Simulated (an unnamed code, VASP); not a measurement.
Two plane-wave programs on Mg2ZnS3

Contents of INCAR:

```
PREC = Accurate ; ENCUT = 600
EDIFF = 1E-6 ; ISMEAR = 0
SIGMA = 0.1 ; LREAL = False
LASPH = True ; NELM = 80
ALGO = Normal ; ISIF = 3
LWAVE = False ; LCHARG = False
GGA = PE ; IBRION = 2
NSW = 90 ; EDIFFG = -0.04
```

File KPOINTS:

```
regular mesh
0
Gamma
  6 6 2
```

Contents of POSCAR:

```
Mg2ZnS3
1.0
    4.1635547900      0.0000000000      0.0000000000
   -2.0817773900      3.6057442200      0.0000000000
    0.0000000000      0.0000000000      8.4477177300
Mg Zn S
2 1 3
Direct
    0.0000000000      0.0000000000      0.4881386000
    0.0000000000      0.0000000000      0.0717538700
    0.0000000000      0.0000000000      0.8219840900
    0.5840618100      0.0000000000      0.8935178100
    0.0000000000      0.5840618100      0.8935178100
    0.4159381900      0.4159381900      0.8935178100
```

Input for the unnamed code:

```yaml
crystal:
  lattice:
    - [4.16355479, 0.0, 0.0]
    - [-2.08177739, 3.60574422, 0.0]
    - [0.0, 0.0, 8.44771773]
  atoms:
    - { symbol: Mg, position: [0.0, 0.0, 0.4881386] }
    - { symbol: Mg, position: [0.0, 0.0, 0.07175387] }
    - { symbol: Zn, position: [0.0, 0.0, 0.82198409] }
    - { symbol: S, position: [0.58406181, 0.0, 0.89351781] }
    - { symbol: S, position: [0.0, 0.58406181, 0.89351781] }
    - { symbol: S, position: [0.41593819, 0.41593819, 0.89351781] }
basis:
  ecutwfc: 420
kpoints:
  mp_grid: { grid: [6, 6, 2] }
hamiltonian:
  xc: pbe
scf:
  occupations: { method: gaussian, width: 0.1 }
  lower_state_search: "off"
output:
  forces: true
  stress: true
  eigenvalues: true
relax:
  adjacent_minimum: "off"
  f_tol: 0.04
  max_steps: 70
  cell: { stress_tol: 0.4 }
```

Alike in both runs: task relaxation of cell and atoms; functional PBE; k mesh 6 × 6 × 2; occupations gaussian, width 0.1 eV; no spin polarisation.

```csv
,VASP,unnamed code
version,VASP 6.6.1,unnamed code
potentials or method,"VASP PAW PBE potentials, release 64 (Mg, Zn, S)","scalar-relativistic, plane waves, PAW"
plane-wave cutoff (eV),600,420
valence electrons in the cell,34,50
```

```tsv
	VASP	unnamed code	unnamed code less VASP
gap on the k mesh at the Fermi level, each at its own relaxed structure (eV)	none	none	-
relaxed volume (Å³/atom)	31.82	31.75	-0.069
relaxed cell length with the largest relative difference (Å)	8.557	8.608	+0.0511
energy change over the relaxation (meV/atom)	-2158	-2149	+8.8
```

A gap of «none» marks a metal or a gap that the smearing closes. The two sets of potentials don't hold the same shells in valence.

Caveats: the k mesh is coarse (spacing up to 0.37 Å⁻¹), so the values aren't converged; the volume moved by over 15 % (VASP).

Run times:

- unnamed code: 43 s of wall time on 1 thread of an Intel Xeon 6975P-C (Granite Rapids), started by `dft run input.yaml --threads 1 --pin off --max-ram 2560MiB --backend cpu --events-out ev --progress --plain --runs-dir out`.

Each time is that of a single run on a host shared with other jobs, which can slow it. The unnamed code's time covers its whole relaxation, of 14 steps. The unnamed code was a development build.
